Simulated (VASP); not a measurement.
Elastic constants (GPa) of a crystal from VASP with PBEsol GGA, VASP's PBE PAW potentials (set 64):

|  | xx | yy | zz | yz | xz | xy |
|---|---|---|---|---|---|---|
| xx | 577.8 | 18.5 | 18.5 | 0.0 | 0.0 | 0.0 |
| yy | 18.5 | 577.8 | 18.5 | 0.0 | 0.0 | 0.0 |
| zz | 18.5 | 18.5 | 577.8 | 0.0 | 0.0 | 0.0 |
| yz | 0.0 | 0.0 | 0.0 | 211.2 | 0.0 | 0.0 |
| xz | 0.0 | 0.0 | 0.0 | 0.0 | 211.2 | 0.0 |
| xy | 0.0 | 0.0 | 0.0 | 0.0 | 0.0 | 211.2 |

**Question.** Work out the Voigt, Reuss and Hill moduli, Young's modulus and Poisson's ratio.

**Answer.** All eigenvalues are positive (smallest 211.2 GPa), so the crystal is stable. K_V = (C11+C22+C33+2(C12+C13+C23))/9 = (1733.4 + 2×55.5)/9 = 204.9 GPa; G_V = (1733.4 − 55.5 + 3×633.6)/15 = 238.6 GPa. From the compliances, K_R = 204.9 GPa and G_R = 234.1 GPa. Hill: K = 204.9 GPa, G = 236.4 GPa, E = 9KG/(3K+G) = 512.2 GPa, ν = (3K−2G)/(2(3K+G)) = 0.083. K/G = 0.87, below Pugh's 1.75; universal anisotropy A^U = 0.10.

**Question.** With a density of 2.48 g/cm³, what are the mean sound speeds?

**Answer.** v_l = √((K+4G/3)/ρ) = 14.47 km/s and v_t = √(G/ρ) = 9.76 km/s. The crystal is Be₂C (antifluorite), cubic.

The compound is Be2C in the antifluorite structure. It was relaxed first.
